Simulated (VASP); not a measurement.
Data:

```cif
data_N4Zr4
_chemical_formula_sum 'Zr4 N4'
_space_group_name_H-M_alt 'Fm-3m'
_space_group_IT_number 225
_space_group_name_Hall '-F 4 2 3'
_cell_length_a 4.62099
_cell_length_b 4.62099
_cell_length_c 4.62099
_cell_angle_alpha 90.000
_cell_angle_beta 90.000
_cell_angle_gamma 90.000
loop_
_atom_site_label
_atom_site_type_symbol
_atom_site_symmetry_multiplicity
_atom_site_Wyckoff_symbol
_atom_site_fract_x
_atom_site_fract_y
_atom_site_fract_z
_atom_site_occupancy
Zr1 Zr 4 a 0.00000 0.00000 0.00000 1
N1 N 4 b 0.50000 0.50000 0.50000 1
```
(The calculation used a cell of 2 atoms; values per cell refer to that cell.)

These are RPBE GGA, VASP's PBE PAW potentials (set 64) (plane waves; VASP) values and carry that method's errors. Run with 520 eV cut-off, 14×14×14 Γ-centred mesh, first-order Methfessel-Paxton smearing of 0.10 eV, potentials Zr_sv N.

Q: Give the energy at these volumes per atom, relative to the lowest: 11.58, 11.95, 12.32, 12.69, 13.06 Å³.

A: 37.6, 9.2, 0.0, 7.3, 28.7 meV/atom. A third-order Birch-Murnaghan fit gives B0 = 236 GPa and B0′ = 4.3.

The compound is ZrN in the rock salt structure. It was relaxed first.
